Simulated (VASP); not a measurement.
Method: PBEsol GGA, VASP's PBE PAW potentials (set 64) (plane waves; VASP).

VASP ran on this input.

### POSCAR
```
LaSe
1
    0.0000000000     3.0104989622     3.0104989622
    3.0104989622    -0.0000000000     3.0104989622
    3.0104989622     3.0104989622    -0.0000000000
La Se
1 1
Direct
  1.0000000000   0.0000000000   0.0000000000
  0.5000000000   0.5000000000   0.5000000000
```

### INCAR
```
ALGO  =  Normal
EDIFF  =  1E-6
EDIFFG  =  -0.01
ENCUT  =  400
GGA  =  PS
IBRION  =  2
ISIF  =  3
ISMEAR  =  1
LASPH  =  .TRUE.
LCHARG  =  .FALSE.
LMAXMIX  =  6
LREAL  =  .FALSE.
LWAVE  =  .FALSE.
NELM  =  100
NSW  =  60
PREC  =  Accurate
SIGMA  =  0.1
SYSTEM  =  LaSe
```

File KPOINTS:
```
Regular mesh
0
Gamma
10 10 10
0 0 0
```

POTCAR, in this order: La Se (PBE.64 set). Program: vasp_std.

The run wrote:

OUTCAR:
```
 ion  position               nearest neighbor table
   1  0.000  0.000  0.000-   2 3.01   2 3.01   2 3.01   2 3.01   2 3.01   2 3.01
   2  0.500  0.500  0.500-   1 3.01   1 3.01   1 3.01   1 3.01   1 3.01   1 3.01
  LATTYP: Found a face centered cubic cell.
 ALAT       =     6.0209979244
 Subroutine PRICEL returns:
 Original cell was already a primitive cell.
 Subroutine GETGRP returns: Found 48 space group operations
The static configuration has the point symmetry O_h .
The dynamic configuration has the point symmetry O_h .
 Subroutine INISYM returns: Found 48 space group operations
 Subroutine IBZKPT returns following result:
 Found     47 irreducible k-points:

 Following reciprocal coordinates:
            Coordinates               Weight
  0.000000  0.000000  0.000000      1.000000
  0.100000  0.000000  0.000000      8.000000
  0.200000  0.000000  0.000000      8.000000
  0.300000  0.000000  0.000000      8.000000
  0.400000  0.000000  0.000000      8.000000
  0.500000  0.000000  0.000000      4.000000
  0.100000  0.100000  0.000000      6.000000
  0.200000  0.100000  0.000000     24.000000
  0.300000  0.100000  0.000000     24.000000
...
```

OSZICAR:
```
       N       E                     dE             d eps       ncg     rms          rms(c)
DAV:   1     0.141942666463E+03    0.14194E+03   -0.50961E+03  1128   0.145E+03
DAV:   2     0.880252435078E+00   -0.14106E+03   -0.13790E+03  1632   0.257E+02
DAV:   3    -0.122065473227E+02   -0.13087E+02   -0.12700E+02  1696   0.112E+02
DAV:   4    -0.132567087178E+02   -0.10502E+01   -0.88392E+00  1968   0.211E+01
DAV:   5    -0.133474351931E+02   -0.90726E-01   -0.89858E-01  1832   0.577E+00    0.351E+00
DAV:   6    -0.132675751203E+02    0.79860E-01   -0.17351E-01  1728   0.297E+00    0.223E+00
DAV:   7    -0.132495116128E+02    0.18064E-01   -0.88368E-02  1892   0.236E+00    0.600E-01
DAV:   8    -0.132504591648E+02   -0.94755E-03   -0.16369E-02  2008   0.910E-01    0.151E-01
DAV:   9    -0.132506602784E+02   -0.20111E-03   -0.11591E-03  1944   0.308E-01    0.119E-01
DAV:  10    -0.132510196001E+02   -0.35932E-03   -0.23756E-03  1664   0.500E-01    0.358E-02
DAV:  11    -0.132509858241E+02    0.33776E-04   -0.52733E-04  2168   0.251E-01    0.234E-02
DAV:  12    -0.132510001891E+02   -0.14365E-04   -0.43607E-05  1820   0.487E-02    0.180E-02
DAV:  13    -0.132510126005E+02   -0.12411E-04   -0.73563E-05  1656   0.591E-02    0.543E-03
DAV:  14    -0.132510135148E+02   -0.91421E-06   -0.99545E-06  2016   0.286E-02
   1 F= -.13251014E+02 E0= -.13251415E+02  d E =-.132510E+02
       N       E                     dE             d eps       ncg     rms          rms(c)
DAV:   1    -0.132515494617E+02   -0.53686E-03   -0.15901E-02  1464   0.137E+00    0.121E-01
DAV:   2    -0.132511136726E+02    0.43579E-03   -0.14835E-03  2028   0.611E-01    0.490E-02
DAV:   3    -0.132510130489E+02    0.10062E-03   -0.47732E-04  1864   0.223E-01    0.141E-02
DAV:   4    -0.132510147113E+02   -0.16624E-05   -0.28185E-05  2152   0.514E-02    0.809E-03
DAV:   5    -0.132510171226E+02   -0.24112E-05   -0.87152E-06  2024   0.279E-02    0.479E-03
DAV:   6    -0.132510172331E+02   -0.11052E-06   -0.14328E-06  1148   0.159E-02
   2 F= -.13251017E+02 E0= -.13251417E+02  d E =-.371832E-05
       N       E                     dE             d eps       ncg     rms          rms(c)
DAV:   1    -0.132511503242E+02   -0.13320E-03   -0.33677E-03  1464   0.632E-01    0.557E-02
DAV:   2    -0.132510596145E+02    0.90710E-04   -0.33704E-04  2176   0.286E-01    0.230E-02
DAV:   3    -0.132510373469E+02    0.22268E-04   -0.10408E-04  1840   0.103E-01    0.663E-03
DAV:   4    -0.132510367312E+02    0.61567E-06   -0.53267E-06  1788   0.228E-02
   3 F= -.13251037E+02 E0= -.13251437E+02  d E =-.232164E-04
```

**OUTCAR**
```
------------------------ aborting loop because EDIFF is reached ----------------------------------------
  FORCE on cell =-STRESS in cart. coord.  units (eV):
  Direction    XX          YY          ZZ          XY          YZ          ZX
  --------------------------------------------------------------------------------------
  Total        0.0052048      0.0052048      0.0052048      0.0000000      0.0000000      0.0000000
  in kB        0.1530191      0.1530191      0.1530191      0.0000000      0.0000000      0.0000000
  external PRESSURE =       0.1530191 kB  Pullay stress =       0.0000000 kB
  volume of cell :       54.50
      direct lattice vectors                 reciprocal lattice vectors
    -0.000000000  3.009157908  3.009157908    -0.166159442  0.166159442  0.166159442
     3.009157908  0.000000000  3.009157908     0.166159442 -0.166159442  0.166159442
     3.009157908  3.009157908  0.000000000     0.166159442  0.166159442 -0.166159442
  FREE ENERGIE OF THE ION-ELECTRON SYSTEM (eV)
  ---------------------------------------------------
  free  energy   TOTEN  =       -13.2510367312 eV

  energy  without entropy=      -13.2522374519  energy(sigma->0) =      -13.25143697

 reached required accuracy - stopping structural energy minimisation
```
(Selected blocks of OUTCAR.)

File CONTCAR:
```
LaSe
   1.00000000000000
    -0.0000000000000000    3.0091579080164759    3.0091579080164759
     3.0091579080164759    0.0000000000000000    3.0091579080164759
     3.0091579080164759    3.0091579080164759    0.0000000000000000
  La              Se
     1     1
Direct
     0.0000000000000000    0.0000000000000000    0.0000000000000000
     0.5000000000000000    0.5000000000000000    0.5000000000000000
```

The structure was generated: LaSe was put into the rock salt type (Fm-3m), which need not be its known phase. This run relaxes it. Symmetry was kept, so distortions that lower it aren't found. The start is the result of an earlier pass. The electron count is odd and the run is not spin-polarised, which forces a metal.
